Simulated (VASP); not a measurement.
# 1T-ZrS2 monolayer and its bilayer, part 2 of 6

What are the lattice, gap and band positions of 1T-ZrS2 monolayer, and what does a second sheet change?

VASP 6.6.1, plane waves and PAW; the level of theory is named at each step.

So far, gap on the k-mesh (eV): step 2 (relaxing the monolayer) 1.10.

## Step 4: Vacuum level and density of states

Level of this step: PBE with D3(BJ); plane waves and PAW (Zr_sv, S) (VASP).

A static run writes the electrostatic potential without exchange and correlation (LVHAR), which is flat in the vacuum and gives the level to count from. The dipole correction cancels the field that unlike faces would set up across the vacuum.

INCAR

```
SYSTEM = ZrS2
PREC = Normal
ENCUT = 350
EDIFF = 1E-06
NELM = 120
ISMEAR = 0
SIGMA = 0.03
LREAL = .FALSE.
ALGO = Fast
GGA = PE
IVDW = 12
NBANDS = 18
LASPH = .TRUE.
LORBIT = 11
LWAVE = .FALSE.
LCHARG = .TRUE.
IDIPOL = 3
LDIPOL = .TRUE.
DIPOL = 0.5 0.5 0.5
LVHAR = .TRUE.
LVACPOTAV = .TRUE.
NEDOS = 1500
LELF = .TRUE.
```

POSCAR

```
ZrS2
1.0
    3.6424902635      0.0000000000      0.0000000000
   -1.8212451317      3.1544891012      0.0000000000
    0.0000000000      0.0000000000     22.0000000000
Zr S
1 2
Direct
    0.0000000000      0.0000000000      0.5000000000
    0.3333333333      0.6666666667      0.4335309668
    0.6666666667      0.3333333333      0.5664690332
```

KPOINTS

```
Automatic mesh
0
Gamma
9 9 1
0 0 0
```

KPOINTS_OPT

```
Line mode
14
Line-mode
Reciprocal
  0.00000000   0.00000000   0.00000000 GAMMA
  0.50000000   0.00000000   0.00000000 M

  0.50000000   0.00000000   0.00000000 M
  0.33333333   0.33333333   0.00000000 K

  0.33333333   0.33333333   0.00000000 K
  0.00000000   0.00000000   0.00000000 GAMMA
```

The projector-augmented-wave data sets are Zr_sv and S (PBE family, release 64).

The run is started by

```console
$ mpirun -np 4 vasp_std
```

Log:

```text
[banner, memory and clock lines left out]
running    4 mpi-ranks, on    1 nodes
 distrk:  each k-point on    4 cores,    1 groups
 distr:  one band on    1 cores,    4 groups

 POSCAR found type information on POSCAR ZrS
 POSCAR found :  2 types and       3 ions
 LDA part: xc-table for (Slater+PW92), standard interpolation
|                                                                             |
|           W    W    AA    RRRRR   N    N  II  N    N   GGGG   !!!           |
|           W    W   A  A   R    R  NN   N  II  NN   N  G    G  !!!           |
|           W    W  A    A  R    R  N N  N  II  N N  N  G       !!!           |
|           W WW W  AAAAAA  RRRRR   N  N N  II  N  N N  G  GGG   !            |
|           WW  WW  A    A  R   R   N   NN  II  N   NN  G    G                |
|           W    W  A    A  R    R  N    N  II  N    N   GGGG   !!!           |
|                                                                             |
|     The number of bands has been changed from the values supplied in        |
|     The orbitals not found in the WAVECAR file will be initialized with     |
|     random numbers, which is usually adequate. For correlated               |
|     calculations, however, you should redo the groundstate calculation.     |
|     I found NBANDS = 18. Now, NBANDS = 20.                                  |
|                                                                             |

 POSCAR, INCAR and KPOINTS ok, starting setup
 FFT: planning ... GRIDC
 FFT: planning ... GRID_SOFT
 FFT: planning ... GRID
 WAVECAR not read
 entering main loop
       N       E                     dE             d eps       ncg     rms          rms(c)
DAV:   1     0.123444195075E+03    0.12344E+03   -0.91256E+03   624   0.675E+02
DAV:   2    -0.882625774742E+01   -0.13227E+03   -0.12894E+03   644   0.187E+02
DAV:   3    -0.232479491195E+02   -0.14422E+02   -0.14365E+02   860   0.511E+01
DAV:   4    -0.235306757362E+02   -0.28273E+00   -0.28193E+00   668   0.748E+00
DAV:   5    -0.235435345378E+02   -0.12859E-01   -0.12853E-01   768   0.126E+00    0.162E+01
RMM:   6    -0.214490643511E+02    0.20945E+01   -0.36335E+00   574   0.928E+00    0.790E+00
RMM:   7    -0.214137195519E+02    0.35345E-01   -0.12798E+00   653   0.487E+00    0.331E+00
RMM:   8    -0.214261439890E+02   -0.12424E-01   -0.27066E-01   687   0.282E+00    0.645E-01
RMM:   9    -0.214206943434E+02    0.54496E-02   -0.11064E-01   741   0.148E+00    0.570E-01
RMM:  10    -0.214180970194E+02    0.25973E-02   -0.29624E-02   712   0.860E-01    0.256E-01
RMM:  11    -0.214205670424E+02   -0.24700E-02   -0.16044E-02   772   0.540E-01    0.407E-01
RMM:  12    -0.214192233948E+02    0.13436E-02   -0.71130E-03   701   0.467E-01    0.247E-02
RMM:  13    -0.214196438400E+02   -0.42045E-03   -0.30288E-03   810   0.236E-01    0.360E-02
RMM:  14    -0.214201516419E+02   -0.50780E-03   -0.12148E-03   806   0.132E-01    0.492E-02
RMM:  15    -0.214202485570E+02   -0.96915E-04   -0.51231E-04   858   0.728E-02    0.309E-02
RMM:  16    -0.214202906241E+02   -0.42067E-04   -0.20133E-04   827   0.464E-02    0.321E-02
RMM:  17    -0.214202979481E+02   -0.73240E-05   -0.90406E-05   733   0.297E-02    0.377E-02
RMM:  18    -0.214204529288E+02   -0.15498E-03   -0.37776E-05   755   0.256E-02    0.962E-03
RMM:  19    -0.214204935084E+02   -0.40580E-04   -0.19651E-05   773   0.204E-02    0.163E-02
RMM:  20    -0.214205089347E+02   -0.15426E-04   -0.10198E-05   647   0.123E-02    0.768E-03
RMM:  21    -0.214205279948E+02   -0.19060E-04   -0.53241E-06   608   0.983E-03    0.466E-03
RMM:  22    -0.214205317935E+02   -0.37987E-05   -0.18751E-06   520   0.620E-03    0.294E-03
WARNING in EDDRMM: call to ZHEGV failed, returncode =   6  3      2
RMM:  23    -0.214205338059E+02   -0.20124E-05   -0.19235E-06   491   0.529E-03    0.160E-03
RMM:  24    -0.214205342283E+02   -0.42243E-06   -0.88245E-07   445   0.410E-03
|                                                                             |
|           W    W    AA    RRRRR   N    N  II  N    N   GGGG   !!!           |
|           W    W   A  A   R    R  NN   N  II  NN   N  G    G  !!!           |
|           W    W  A    A  R    R  N N  N  II  N N  N  G       !!!           |
|           W WW W  AAAAAA  RRRRR   N  N N  II  N  N N  G  GGG   !            |
|           WW  WW  A    A  R   R   N   NN  II  N   NN  G    G                |
|           W    W  A    A  R    R  N    N  II  N    N   GGGG   !!!           |
|                                                                             |
|     Did not find any points to average over, which means that no vacuum     |
|     field-free region was found. Please increase the size of  your cell     |
|     in the dimension of the dipole correction to obtain accurate            |
|     workfunction values.                                                    |
|                                                                             |

   1 F= -.22159943E+02 E0= -.22159943E+02  d E =-.901365E-12
 Start KPOINTS_OPT (optional k-point list driver)
k-point batch [1-12\42]
       N       E                     dE             ncg
DAV:   1    -0.321722151275E+04   -0.60849E+04      632
DAV:   2    -0.475186924554E+04   -0.15346E+04      652
DAV:   3    -0.493913464582E+04   -0.18727E+03      844
DAV:   4    -0.494289802084E+04   -0.37634E+01      668
DAV:   5    -0.494304673229E+04   -0.14871E+00      752
DAV:   6    -0.494304858292E+04   -0.18506E-02      668
DAV:   7    -0.494304864821E+04   -0.65294E-04      756
DAV:   8    -0.494304864885E+04   -0.64378E-06      616
[...]
k-point batch [37-42\42]
       N       E                     dE             ncg
DAV:   1     0.161442033584E+04   -0.19372E+04      288
DAV:   2     0.717302376387E+03   -0.89712E+03      340
DAV:   3     0.612641606565E+03   -0.10466E+03      408
DAV:   4     0.609919532473E+03   -0.27221E+01      328
DAV:   5     0.609806297544E+03   -0.11323E+00      364
DAV:   6     0.609805165171E+03   -0.11324E-02      344
DAV:   7     0.609805130013E+03   -0.35159E-04      380
DAV:   8     0.609805129433E+03   -0.57969E-06      344
```

The job ended after 23 s (4 MPI ranks of AMD EPYC 7R43, shared host; peak memory 0.48 GiB; 82 s of CPU time).

From OUTCAR (step 4):

```text
The static configuration has the point symmetry D_3d.

 Found     12 irreducible k-points:

   k-points           NKPTS =     12   k-points in BZ     NKDIM =     12   number of bands    NBANDS=     20

   NELECT =      24.0000    total number of electrons

 E-fermi :  -3.3076

 k-point     1 :       0.0000    0.0000    0.0000
  band No.  band energies     occupation
    ...
      8      -6.0509      2.00000
      9      -6.0509      2.00000
     10      -4.3454      2.00000
     11      -3.4416      2.00000
     12      -3.4416      2.00000
     13      -1.7593      0.00000
     14      -1.7593      0.00000
     15      -0.8919      0.00000
     16       1.7772      0.00000
     17       1.7774      0.00000
    ...

 k-point     2 :       0.1111   -0.0000    0.0000
  band No.  band energies     occupation
    ...
      8      -6.3090      2.00000
      9      -5.9775      2.00000
     10      -4.2168      2.00000
     11      -4.0675      2.00000
     12      -3.7697      2.00000
     13      -1.6939      0.00000
     14      -1.3525      0.00000
     15      -0.7104      0.00000
     16       1.2616      0.00000
     17       1.7077      0.00000
    ...

 Edisp (eV)   -0.73941

  Total       0.00484     0.00484    -0.11092     0.00000    -0.00000    -0.00000
  in kB       0.03069     0.03069    -0.70305     0.00000    -0.00000    -0.00000
  external pressure =       -0.21 kB  Pullay stress =        0.00 kB

 POSITION                                       TOTAL-FORCE (eV/Angst)
 -----------------------------------------------------------------------------------
      0.00000      0.00000     11.00000        -0.000000      0.000000      0.000000
     -0.00000      2.10299      9.53768        -0.000000      0.000000     -0.004432
      1.82125      1.05150     12.46232         0.000000     -0.000000      0.004432
 -----------------------------------------------------------------------------------
    total drift:                                0.000000      0.000000      0.000000

  FREE ENERGIE OF THE ION-ELECTRON SYSTEM (eV)
  ---------------------------------------------------
  free  energy   TOTEN  =       -22.1599425159 eV

  energy  without entropy=      -22.1599425159  energy(sigma->0) =      -22.15994252

 vacuum level on the upper side and lower side of the slab         2.938         2.938

[... 9 parts as in an earlier step ...]

[... 5 further parts left out ...]
```

This step gave:

```yaml
electronic_cycles: 24
fermi_energy: -3.308 eV
least_gap_on_mesh_and_path: 1.079 eV
least_direct_gap_on_mesh_and_path: 1.682 eV
vacuum_levels: 2.938, 2.938 eV
ionisation_potentials_of_the_upper_and_lower_face: 6.380, 6.380 eV
electron_affinities_of_the_upper_and_lower_face: 5.301, 5.301 eV
```

The electronic bands at the labelled points (eV, zero at the valence-band top; v1 is the highest filled band, c1 the lowest empty one):

```
          point     v4     v3     v2     v1    c1    c2    c3    c4
              Γ  -2.61  -0.90   0.00   0.00  1.68  1.68  2.55  5.22
0.54 of the way  -2.43  -2.36  -0.89  -0.57  1.41  2.95  3.28  4.71
              M  -2.42  -2.32  -1.20  -0.92  1.08  3.46  3.79  5.62
0.54 of the way  -2.27  -2.12  -1.89  -1.29  1.88  3.36  3.42  5.06
              K  -3.12  -1.87  -1.87  -1.60  2.45  3.17  3.17  5.36
0.54 of the way  -2.67  -1.91  -1.42  -0.48  2.07  2.30  3.47  4.63
              Γ  -2.61  -0.90   0.00   0.00  1.68  1.68  2.55  5.22
```

Of the projections kept (Zr, S), the largest for each band there; the rest of the weight can lie on other orbitals:

```
point      v4      v3      v2      v1       c1       c2       c3       c4
    Γ  S 0.53  S 0.99  S 0.98  S 0.98  Zr 0.99  Zr 0.99  Zr 0.84  Zr 0.62
    M  S 0.58  S 0.65  S 0.95  S 0.94  Zr 0.81  Zr 1.00  Zr 0.94  Zr 0.71
    K  S 0.75  S 0.74  S 0.74  S 0.92  Zr 0.97  Zr 0.80  Zr 0.80  Zr 0.84
    Γ  S 0.53  S 0.99  S 0.98  S 0.98  Zr 0.99  Zr 0.99  Zr 0.84  Zr 0.62
```

Zero at the Fermi level. Table of planar average of the electrostatic potential by height:

```
height (Å)  planar average of the electrostatic potential (eV)
         0                                                6.25
         1                                                6.25
         2                                                6.25
         3                                                6.25
         4                                                6.25
         5                                                6.25
         6                                                6.24
         7                                                6.23
         8                                                5.94
         9                                               -1.43
        10                                               -7.24
        11                                               -13.9
        12                                               -7.24
        13                                               -1.43
        14                                                5.94
        15                                                6.23
        16                                                6.24
        17                                                6.25
        18                                                6.25
        19                                                6.25
        20                                                6.25
        21                                                6.25
```

Density of states in the PAW spheres, an atom over height of the layer and energy from the Fermi level.

Ten even steps from '_' (0.00 states/eV) to '@' (1.11 states/eV), each cell a mean:
```
______
______
::__::
++..++
**..**
**::**
--::--
@@@@@@
++**++
**++**
++==++
::::::
......
______
______
______
______
______
______
______
______
______
```
Columns: height of the layer (Å) from 9.5 to 12.5; rows upwards: energy from the Fermi level (eV) from -7.9 to 0.5.

ELF in the ca plane at fractional y = 0.000, with atoms of Zr within 0.2 Å of it. It is the smooth field of the valence electrons, not physical close to the nuclei.

Values, 6 rows by 16 columns, each cell a mean:
```
0.00 0.00 0.00 0.00 0.00 0.01 0.06 0.12 0.70 0.60 0.11 0.04 0.00 0.00 0.00 0.00
0.00 0.00 0.00 0.00 0.00 0.04 0.33 0.52 0.27 0.28 0.55 0.27 0.03 0.00 0.00 0.00
0.00 0.00 0.00 0.00 0.02 0.13 0.60 0.78 0.38 0.47 0.78 0.53 0.08 0.03 0.00 0.00
0.00 0.00 0.00 0.00 0.03 0.10 0.54 0.74 0.30 0.39 0.75 0.47 0.07 0.01 0.00 0.00
0.00 0.00 0.00 0.00 0.00 0.02 0.21 0.35 0.42 0.36 0.37 0.16 0.01 0.00 0.00 0.00
0.00 0.00 0.00 0.00 0.00 0.00 0.03 0.09 0.73 0.65 0.07 0.02 0.00 0.00 0.00 0.00
```
Columns run along c (16.0 Å, from fractional 0.10 to 0.83 of the cell), rows up along a (3.6 Å). Atoms in or near the plane, at fractional coordinates: Zr at (0.50, 0.00).

Valence density in the ca plane at fractional y = 0.000, with atoms of Zr within 0.2 Å of it. It is the smooth field of the valence electrons, not physical close to the nuclei.

Ten steps, logarithmic in the rise over the least value, from '0' (0.0 e/Å³) to '9' (5.5 e/Å³), each cell a mean:
```
00000000000000000001237999732100000000000000
00000000000000000012235787532210000000000000
00000000000000000122334454433221000000000000
00000000000000000123443333344321000000000000
00000000000000000134443323344431000000000000
00000000000000000123443323344321000000000000
00000000000000000123333333333321000000000000
00000000000000000012334666433210000000000000
00000000000000000011236898632110000000000000
00000000000000000001247999742100000000000000
```
Columns run along c (16.0 Å, from fractional 0.10 to 0.83 of the cell), rows up along a (3.6 Å). Atoms in or near the plane, at fractional coordinates: Zr at (0.50, 0.00).

The map of layer states is cut here 0.5 eV above the Fermi level, so it leaves out the states above that.

The vacuum level lies 6.38 eV above the highest filled level at the upper face; both faces agree, as the slab has next to no dipole.

The program found no field-free point at its default tolerance, but its printed level agrees with the flat part of the planar average.

## Step 5: The slab in a field, field -0.1

A field across the slab, with the atoms held, gives the electronic response: the dipole changes linearly with the field, and the energy has a linear term from the slab's own dipole and a quadratic one from its polarisability.

Changes to INCAR since step 4:

```diff
@@ -15,3 +15,4 @@
 LWAVE = .FALSE.
-LCHARG = .TRUE.
+LCHARG = .FALSE.
+KPAR = 4
 IDIPOL = 3
@@ -19,5 +20,2 @@
 DIPOL = 0.5 0.5 0.5
-LVHAR = .TRUE.
-LVACPOTAV = .TRUE.
-NEDOS = 1500
-LELF = .TRUE.
+EFIELD = -0.1
```

POSCAR is that of step 4.

KPOINTS is that of step 4.

The run is started by

```console
$ mpirun -np 4 vasp_std
```

Log:

```text
[... set-up lines as in an earlier step ...]
 entering main loop
       N       E                     dE             d eps       ncg     rms          rms(c)
DAV:   1     0.139212340235E+03    0.13921E+03   -0.91114E+03   544   0.750E+02
DAV:   2    -0.755136673854E+01   -0.14676E+03   -0.14427E+03   592   0.205E+02
DAV:   3    -0.231884345960E+02   -0.15637E+02   -0.15597E+02   780   0.598E+01
DAV:   4    -0.235323111974E+02   -0.34388E+00   -0.34331E+00   630   0.929E+00
DAV:   5    -0.235511915311E+02   -0.18880E-01   -0.18875E-01   680   0.153E+00    0.162E+01
RMM:   6    -0.214261517425E+02    0.21250E+01   -0.42862E+00   494   0.108E+01    0.778E+00
RMM:   7    -0.214245240638E+02    0.16277E-02   -0.17772E+00   597   0.605E+00    0.331E+00
RMM:   8    -0.214426952835E+02   -0.18171E-01   -0.39907E-01   588   0.380E+00    0.975E-01
RMM:   9    -0.214209903153E+02    0.21705E-01   -0.21123E-01   661   0.230E+00    0.696E-01
RMM:  10    -0.214180701776E+02    0.29201E-02   -0.52934E-02   672   0.121E+00    0.340E-01
RMM:  11    -0.214210460286E+02   -0.29759E-02   -0.29081E-02   773   0.670E-01    0.422E-01
RMM:  12    -0.214204003598E+02    0.64567E-03   -0.10487E-02   663   0.583E-01    0.612E-02
RMM:  13    -0.214209454245E+02   -0.54506E-03   -0.54481E-03   747   0.335E-01    0.707E-02
RMM:  14    -0.214213014024E+02   -0.35598E-03   -0.23495E-03   742   0.190E-01    0.506E-02
RMM:  15    -0.214215605496E+02   -0.25915E-03   -0.87394E-04   783   0.125E-01    0.219E-02
RMM:  16    -0.214217509268E+02   -0.19038E-03   -0.39972E-04   745   0.991E-02    0.291E-02
RMM:  17    -0.214218964139E+02   -0.14549E-03   -0.27913E-04   707   0.759E-02    0.211E-02
RMM:  18    -0.214219796298E+02   -0.83216E-04   -0.11509E-04   729   0.510E-02    0.110E-02
RMM:  19    -0.214220026962E+02   -0.23066E-04   -0.71936E-05   725   0.339E-02    0.537E-03
RMM:  20    -0.214220087815E+02   -0.60852E-05   -0.31152E-05   645   0.234E-02    0.281E-03
RMM:  21    -0.214220266694E+02   -0.17888E-04   -0.17116E-05   625   0.168E-02    0.505E-03
WARNING in EDDRMM: call to ZHEGV failed, returncode =   6  3     14
RMM:  22    -0.214220359171E+02   -0.92477E-05   -0.64146E-06   571   0.121E-02    0.214E-03
RMM:  23    -0.214220388599E+02   -0.29428E-05   -0.30357E-06   515   0.936E-03    0.940E-04
RMM:  24    -0.214220391929E+02   -0.33303E-06   -0.27041E-06   456   0.759E-03
   1 F= -.22161447E+02 E0= -.22161447E+02  d E =-.131434E-45
```

Elapsed: 13 s, on 4 MPI ranks; peak memory 0.67 GiB.

OUTCAR, selected parts (step 5):

```text
   NELECT =      24.0000    total number of electrons

 dipolmoment           0.000000      0.000000     -0.030082 electrons x Angstroem

 E-fermi :  -3.1453

 k-point     1 :       0.0000    0.0000    0.0000
  band No.  band energies     occupation
    ...
      8      -6.0514      2.00000
      9      -6.0514      2.00000
     10      -4.3459      2.00000
     11      -3.4421      2.00000
     12      -3.4421      2.00000
     13      -1.7598      0.00000
     14      -1.7597      0.00000
     15      -0.8925      0.00000
     16       2.0189      0.00000
     17       2.4974      0.00000
    ...

 Edisp (eV)   -0.73941

  Total       0.00665     0.00665    -0.11209     0.00000     0.00000     0.00000
  in kB       0.04216     0.04216    -0.71041     0.00000     0.00000     0.00000
  external pressure =       -0.21 kB  Pullay stress =        0.00 kB

 POSITION                                       TOTAL-FORCE (eV/Angst)
 -----------------------------------------------------------------------------------
      0.00000      0.00000     11.00000        -0.000000      0.000000      0.040347
     -0.00000      2.10299      9.53768         0.000000      0.000000     -0.024801
      1.82125      1.05150     12.46232        -0.000000      0.000000     -0.015546
 -----------------------------------------------------------------------------------
    total drift:                               -0.000000     -0.000000     -0.000699

  FREE ENERGIE OF THE ION-ELECTRON SYSTEM (eV)
  ---------------------------------------------------
  free  energy   TOTEN  =       -22.1614474805 eV

  energy  without entropy=      -22.1614474805  energy(sigma->0) =      -22.16144748

 vacuum level on the upper side and lower side of the slab         3.713         2.086

[... 8 parts as in an earlier step ...]

[... 9 further parts left out ...]
```

Numbers from this step:

- Fermi energy: -3.145 eV
- dipole moment: 0, 0, -0.03008 e·Å

VASP counts the dipole in electrons times Å, so a positive number points the physical dipole along −c. A positive EFIELD is likewise a physical field along −c.

Energy at zero smearing: -22.16145 eV.

(Continued in part 3 of 6.)

[Lines on the potential files, build, host, timing and source positions are cut from VASP's logs without a mark.]

[Logs are printed without paths, hosts, clocks, repeated set-up lines and the standing remarks that a program may print on its own settings, such as how far it seeks lower states.]

[Hosts, paths, dates, database ids (printed as entryN), source tags and the programs' standing remarks are cut or masked in the printed files.]

[Runs that stopped without an error message from VASP are left out.]

[In band tables of VASP the shares of atoms and orbitals are scaled to a sum of 1 inside the atoms' spheres.]
